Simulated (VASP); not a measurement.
# YAu (Pm-3m) in VASP: single point with r2SCAN

Aim: the single point of YAu with r2SCAN.

All numbers are computed with VASP 6.6.1; they aren't measurements. Logs are shortened: lines on timing, memory, paths and dates and some standing lists are left out, and cuts for length are marked.

## 1. The cell of the first run

The structure is cubic, space group Pm-3m (No. 221). The conventional cell has a = 3.614 Å, b = 3.614 Å, c = 3.614 Å, α = 90.00°, β = 90.00°, γ = 90.00°. Within 4.1 Å of Y (site symmetry m-3m) lie 8 Au at 3.13 Å and 6 Y at 3.61 Å. Au (site symmetry m-3m) has 8 Y at 3.13 Å and 6 Au at 3.61 Å within 4.1 Å.

## 2. Single point, r2SCAN

Input file POSCAR:

```
YAu
1.0
    3.6137580000      0.0000000000      0.0000000000
    0.0000000000      3.6137580000      0.0000000000
    0.0000000000      0.0000000000      3.6137580000
Y Au
1 1
Direct
    0.0000000000      0.0000000000      0.0000000000
    0.5000000000      0.5000000000      0.5000000000
```

Input file INCAR.step1:

```
PREC = Accurate ; ENCUT = 550
ISMEAR = 0 ; SIGMA = 0.1379
LREAL = F ; LASPH = T
NELM = 120 ; NBANDS = 18
GGA = PE ; ALGO = Normal
EDIFF = 1E-5 ; LWAVE = T
LCHARG = F ; GGA_COMPAT = F
```

Input file INCAR.step2:

```
PREC = Accurate ; ENCUT = 550
EDIFF = 1E-6 ; ISMEAR = 0
SIGMA = 0.1379 ; LREAL = F
LASPH = T ; NELM = 120
ALGO = Normal ; ISIF = 2
LWAVE = F ; LCHARG = F
METAGGA = R2SCAN ; LMIXTAU = T
NBANDS = 18 ; ISTART = 1
GGA_COMPAT = F
```

Input file KPOINTS:

```
Automatic mesh
0
Gamma
  9 9 9
```

Potentials or basis: VASP PAW PBE potentials, release 64 (Y_sv, Au).

On the command line:

```sh
> cat potpaw_PBE.64/Y_sv/POTCAR potpaw_PBE.64/Au/POTCAR > POTCAR
> cp INCAR.step1 INCAR
> mpirun -np 1 vasp_std > vasp.out
> cp INCAR.step2 INCAR
> mpirun -np 1 vasp_std > vasp.out
```

OUTCAR:

```text
PREC = Accurate
   ENCUT = 550
   EDIFF = 1E-6
   ISMEAR = 0
   LREAL = F
   LASPH = T
   NELM = 120
   ISIF = 2
   METAGGA = R2SCAN
   ISTART = 1

 ion  position               nearest neighbor table
   1  0.000  0.000  0.000-   2 3.13   2 3.13   2 3.13   2 3.13   2 3.13   2 3.13   2 3.13   2 3.13

   2  0.500  0.500  0.500-   1 3.13   1 3.13   1 3.13   1 3.13   1 3.13   1 3.13   1 3.13   1 3.13

  LATTYP: Found a simple cubic cell.
 ALAT       =     3.6137580000

  Lattice vectors:

 A1 = (   3.6137580000,   0.0000000000,   0.0000000000)
 A2 = (   0.0000000000,   3.6137580000,   0.0000000000)
 A3 = (   0.0000000000,   0.0000000000,   3.6137580000)

Analysis of symmetry for initial positions (statically):
=====================================================================
 Subroutine PRICEL returns:
 Original cell was already a primitive cell.

 Routine SETGRP: Setting up the symmetry group for a
 simple cubic supercell.

 Subroutine GETGRP returns: Found 48 space group operations
 (whereof 48 operations were pure point group operations)
 out of a pool of 48 trial point group operations.

The static configuration has the point symmetry O_h .

Analysis of symmetry for dynamics (positions and initial velocities):
=====================================================================
 Subroutine PRICEL returns:
 Original cell was already a primitive cell.

 Routine SETGRP: Setting up the symmetry group for a
 simple cubic supercell.

 Subroutine GETGRP returns: Found 48 space group operations
 (whereof 48 operations were pure point group operations)
 out of a pool of 48 trial point group operations.

The dynamic configuration has the point symmetry O_h .

 Subroutine INISYM returns: Found 48 space group operations
 (whereof 48 operations are pure point group operations),
 and found     1 'primitive' translations

----------------------------------------------------------------------------------------

                                     Primitive cell

  volume of cell :      47.1930

  direct lattice vectors                    reciprocal lattice vectors
     3.613758000  0.000000000  0.000000000     0.276720245  0.000000000  0.000000000
     0.000000000  3.613758000  0.000000000     0.000000000  0.276720245  0.000000000
     0.000000000  0.000000000  3.613758000     0.000000000  0.000000000  0.276720245

  length of vectors
     3.613758000  3.613758000  3.613758000     0.276720245  0.276720245  0.276720245

  position of ions in fractional coordinates (direct lattice)
     0.000000000  0.000000000  0.000000000
     0.500000000  0.500000000  0.500000000

  ion indices of the primitive-cell ions
   primitive index   ion index
                 1           1
                 2           2

----------------------------------------------------------------------------------------

 KPOINTS: Automatic mesh

Automatic generation of k-mesh.
 Grid dimensions read from file:
 generate k-points for:    9    9    9

 Generating k-lattice:

  Cartesian coordinates                     Fractional coordinates (reciprocal lattice)
     0.030746694  0.000000000  0.000000000     0.111111111  0.000000000  0.000000000
     0.000000000  0.030746694  0.000000000     0.000000000  0.111111111  0.000000000
     0.000000000  0.000000000  0.030746694     0.000000000  0.000000000  0.111111111

  Length of vectors
     0.030746694  0.030746694  0.030746694

  Shift w.r.t. Gamma in fractional coordinates (k-lattice)
     0.000000000  0.000000000  0.000000000

 Subroutine IBZKPT returns following result:
 ===========================================

 Found     35 irreducible k-points:

 Following reciprocal coordinates:
            Coordinates               Weight
  0.000000  0.000000  0.000000      1.000000
  0.111111  0.000000  0.000000      6.000000
  0.222222  0.000000  0.000000      6.000000
  0.333333  0.000000  0.000000      6.000000
  0.444444  0.000000  0.000000      6.000000
  0.111111  0.111111  0.000000     12.000000
[... 16 lines left out ...]
  0.333333  0.333333  0.111111     24.000000
  0.444444  0.333333  0.111111     48.000000
 [... further k-points ...]
   k-points           NKPTS =     35   k-points in BZ     NKDIM =     35   number of bands    NBANDS=     18
   number of dos      NEDOS =    301   number of ions     NIONS =      2
   total plane-waves  NPLWV =  21952
   dimension x,y,z NGX =    28 NGY =   28 NGZ =   28
   dimension x,y,z NGXF=    56 NGYF=   56 NGZF=   56
   ions per type =               1   1
   NGX,Y,Z   is equivalent  to a cutoff of  12.88, 12.88, 12.88 a.u.
   NGXF,Y,Z  is equivalent  to a cutoff of  25.76, 25.76, 25.76 a.u.
 SYSTEM =  unknown system
   PREC   = accura    normal or accurate (medium, high low for compatibility)
   ISTART =      1    job   : 0-new  1-cont  2-samecut
   ICHARG =      0    charge: 1-file 2-atom 10-const
   ISPIN  =      1    spin polarized calculation?
   LNONCOLLINEAR =      F non collinear calculations
   LSORBIT =      F    spin-orbit coupling
   LASPH  =      T    aspherical Exc in radial PAW
   ENCUT  =  550.0 eV  40.42 Ry    6.36 a.u.   6.91  6.91  6.91*2*pi/ulx,y,z
   NELM   =    120;   NELMIN=  2; NELMDL=  0     # of ELM steps
   EDIFF  = 0.1E-05   stopping-criterion for ELM
   LREAL  =      F    real-space projection
   EDIFFG = 0.1E-04   stopping-criterion for IOM
   NSW    =      0    number of steps for IOM
   IBRION =     -1    ionic relax: 0-MD 1-quasi-New 2-CG
   NFREE  =      0    steps in history (QN), initial steepest desc. (CG)
   ISIF   =      2    stress and relaxation
   ISYM   =      2    0-nonsym 1-usesym 2-fastsym
   POTIM  = 0.5000    time-step for ionic-motion
   TEBEG  =    0.0;   TEEND  =   0.0 temperature during run
   PSTRESS=    0.0 pullay stress
   NELECT =      22.0000    total number of electrons
   NUPDOWN=      -1.0000    fix difference up-down
   EMIN   =  10.00;   EMAX   =-10.00  energy-range for DOS
   EFERMI =   0.00;   METHOD = LEGACY
   ISMEAR =     0;   SIGMA  =   0.14  broadening in eV -4-tet -1-fermi 0-gaus
   EFERMI_NEDOS =   21; number of points for ismear=-14 and -15
   IALGO  =     38    algorithm
   IMIX   =      4    mixing-type and parameters
     AMIX     =   0.40;   BMIX     =  1.00
     AMIX_MAG =   1.60;   BMIX_MAG =  1.00
  volume/ion in A,a.u.               =      23.60       159.24
  Fermi-wavevector in a.u.,A,eV,Ry     =   1.269375  2.398771 21.923248  1.611313
  Thomas-Fermi vector in A             =   2.402420
   LORBIT       =      0    0 simple, 1 ext, 2 COOP (PROOUT), +10 PAW based schemes
   METAGGA = R2SCAN    functional components
   LHFCALC =     F    Hartree Fock is set to
   AEXX    =    0.0000 exact exchange contribution
   IVDW    =     0    specifies the selected vdW correction
   LEPSILON=     F    determine dielectric tensor
   LRPA    =     F    only Hartree local field effects (RPA)
 non-spin polarized calculation
 Gauss-broadening in eV      SIGMA  =   0.14
  energy-cutoff  :      550.00
  volume of cell :       47.19
 maximum number of plane-waves:      1409
 NGX is ok and might be reduce to    28
   NGX = 13   NGY = 13   NGZ = 13

 number of electron      21.9999995 magnetization

 Free energy of the ion-electron system (eV)
  ---------------------------------------------------
  ext. energy  EPLUGINS =         0.00000000
  ---------------------------------------------------
  free energy    TOTEN  =       -72.76019149 eV

  energy without entropy =      -72.74575063  energy(sigma->0) =      -72.75297106

 E-fermi :   5.8997     XC(G=0): -11.6201

 val. band max:        5.8716903919   @ k =   0.4444   0.3333   0.2222
 cond. band min:       5.9787803011   @ k =   0.3333   0.3333   0.2222
 fundamental gap:      0.1070899092
 Fermi energy:         5.8997419487

 k-point     1 :       0.0000    0.0000    0.0000
  band No.  band energies     occupation
      1     -38.8148      2.00000
      2     -18.0012      2.00000
      3     -18.0012      2.00000
      4     -18.0012      2.00000
      5      -1.7802      2.00000
      6       0.1901      2.00000
[... 10 lines left out ...]
     17      11.6431      0.00000
     18      11.6431      0.00000

 k-point     2 :       0.1111    0.0000    0.0000
  band No.  band energies     occupation
      1     -38.8123      2.00000
      2     -18.0382      2.00000
      3     -17.9988      2.00000
      4     -17.9988      2.00000
      5      -1.5822      2.00000
      6       0.2330      2.00000
[... 10 lines left out ...]
     17      12.7069      0.00000
     18      12.7069      0.00000

 k-point     3 :       0.2222    0.0000    0.0000
  band No.  band energies     occupation
      1     -38.8061      2.00000
      2     -18.1303      2.00000
      3     -17.9927      2.00000
      4     -17.9927      2.00000
      5      -1.0291      2.00000
      6       0.3461      2.00000
[... 10 lines left out ...]
     17      14.3389      0.00000
     18      14.3389      0.00000

 k-point     4 :       0.3333    0.0000    0.0000
  band No.  band energies     occupation
      1     -38.7989      2.00000
      2     -18.2329      2.00000
      3     -17.9857      2.00000
      4     -17.9857      2.00000
      5      -0.3018      2.00000
      6       0.4838      2.00000
[... 375 lines left out ...]
      4     -18.0006      2.00000
      5       0.3349      2.00000
      6       0.6408      2.00000
[... 10 lines left out ...]
     17      13.7113      0.00000
     18      15.7632      0.00000

 k-point    23 :       0.3333    0.3333    0.1111
  band No.  band energies     occupation
      1     -38.7818      2.00000
      2     -18.1981      2.00000
      3     -18.1855      2.00000
      4     -17.9967      2.00000
      5       0.1997      2.00000
      6       0.5566      2.00000
[... 10 lines left out ...]
     17      12.5659      0.00000
     18      15.5634      0.00000

 k-point    24 :       0.4444    0.3333    0.1111
  band No.  band energies     occupation
      1     -38.7775      2.00000
      2     -18.2516      2.00000
      3     -18.1813      2.00000
      4     -17.9902      2.00000
      5       0.2335      2.00000
      6       0.4139      2.00000
[... 10 lines left out ...]
     17      12.6124      0.00000
     18      14.7228      0.00000

 [... further k-points ...]
[... 5 lines left out ...]
  --------------------------------------------------------------------------------------
  -------------------------------------------------------------------------------------
  Total       -0.6159798     -0.6159798     -0.6159798     -0.0000000      0.0000000      0.0000000
  in kB      -20.9122062    -20.9122062    -20.9122062     -0.0000000      0.0000000      0.0000000
  external PRESSURE =     -20.9122062 kB  Pullay stress =       0.0000000 kB

 VOLUME and BASIS-vectors are now :
 -----------------------------------------------------------------------------
  energy-cutoff  :      550.00
  volume of cell :       47.19
      direct lattice vectors                 reciprocal lattice vectors
     3.613758000  0.000000000  0.000000000     0.276720245  0.000000000  0.000000000
     0.000000000  3.613758000  0.000000000     0.000000000  0.276720245  0.000000000
     0.000000000  0.000000000  3.613758000     0.000000000  0.000000000  0.276720245

 POSITION                                       TOTAL-FORCE (eV/Angst)
 -----------------------------------------------------------------------------------
      0.00000      0.00000      0.00000         0.000000      0.000000      0.000000
      1.80688      1.80688      1.80688         0.000000      0.000000      0.000000
 -----------------------------------------------------------------------------------
    total drift:                                0.000000      0.000000      0.000000

  FREE ENERGIE OF THE ION-ELECTRON SYSTEM (eV)
  ---------------------------------------------------
  free  energy   TOTEN  =       -72.7601914901 eV

  energy  without entropy=      -72.7457506324  energy(sigma->0) =      -72.75297106
```

It took 92 s on 1 thread of Intel Xeon (Emerald Rapids), shared host; peak memory 0.2 GiB.

What came out:

```yaml
Free_energy: -72.7602 eV
Pressure: -2.1 GPa
Band_gap_on_the_k_mesh: zero (bands 11 and 12 overlap by 2.65 eV)
```

Caveat: the PAW data sets were made with another functional, which shifts forces and pressure a little; spin-orbit coupling is left out, which moves the levels of the heavy elements.

The gap in the log of VASP goes by the Fermi energy; the results here count the filled bands.